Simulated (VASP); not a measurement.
ZrNbO4:

```
CELL_PARAMETERS angstrom
3.43481 -3.45577 0.00034
3.40413 3.42560 0.08214
0.07576 0.07387 6.32161
ATOMIC_POSITIONS crystal
Zr 0.99844 0.00671 0.01359
Zr 0.00900 0.01087 0.49949
Nb 0.50665 0.50441 0.25256
Nb 0.48383 0.49539 0.75614
O 0.68756 0.30612 0.99897
O 0.70946 0.30042 0.50192
O 0.31504 0.69218 0.99648
O 0.31699 0.67619 0.48697
O 0.19702 0.20447 0.25616
O 0.20393 0.20229 0.75277
O 0.76651 0.79013 0.25025
O 0.80178 0.79750 0.76610
```

The cell was built by a generator and needn't be a form met in nature.

| Quantity | Value |
| --- | --- |
| Program | VASP 6.6.1 |
| Task | relaxation of cell and atoms |
| Functional | PBE |
| Potentials or basis | VASP PAW PBE potentials, release 64 (Zr_sv, Nb_sv, O) |
| Cutoff | 520 eV |
| k mesh | 5 × 5 × 4 |
| Occupations | gaussian, width 0.15 eV |
| Spin | no spin polarisation |

At the start: pressure 5.6 GPa; volume 12.39 Å³/atom.

How do energy, volume and symmetry change on relaxing?

Over 20 steps the energy falls by 61.3 meV/atom and the volume is 12.59 Å³/atom (+1.6 %); space group Cmmm (No. 65, to 0.05 Å).

The path:
```tsv
step	energy change (eV)	largest force (eV/Å)	pressure (GPa)	volume (Å³)
1	0.0000	2.9514	5.59	148.71
2	-0.3354	1.5635	-8.96	158.18
3	-0.5342	0.7618	-4.33	154.28
4	-0.6547	0.7671	3.20	149.04
5	-0.6706	0.6454	1.17	150.33
6	-0.7102	0.4815	0.21	150.92
7	-0.7103	0.4445	0.26	150.90
8	-0.7231	0.1676	-0.57	151.41
9	-0.7234	0.2057	-0.70	151.49
10	-0.7290	0.1402	0.54	150.67
11	-0.7290	0.1437	0.57	150.68
12	-0.7329	0.1017	0.06	151.01
13	-0.7331	0.1184	-0.02	151.07
14	-0.7347	0.0504	-0.14	151.16
15	-0.7349	0.0586	-0.18	151.18
16	-0.7355	0.0338	0.18	150.93
17	-0.7355	0.0347	0.18	150.92
18	-0.7359	0.0377	-0.04	151.07
19	-0.7359	0.0371	-0.04	151.07
20	-0.7360	0.0190	-0.03	151.07
```

Final structure:
```
Zr Nb O
1.0
     3.43169   -3.48970    0.00028
     3.43297    3.49143   -0.00054
    -0.00005   -0.00034    6.30464
Zr Nb O
2 2 8
Direct
  0.00022 0.99941 0.00261
  0.99924 0.99839 0.50271
  0.49996 0.49860 0.25252
  0.49936 0.49933 0.75258
  0.69400 0.30414 0.00236
  0.69528 0.30568 0.50263
  0.30429 0.69260 0.00282
  0.30491 0.69320 0.50258
  0.20232 0.20107 0.25315
  0.20301 0.20062 0.75226
  0.79652 0.79708 0.25219
  0.79710 0.79655 0.75301
```

Timing: the PBE cell relaxation behind this (12 atoms in its input) took 9.2 min of wall time on 4 MPI ranks of Intel Xeon 6975P-C (Granite Rapids). Launch command: `mpirun -np 4 vasp_std > vasp.out`. The host was shared, so the time is rough.
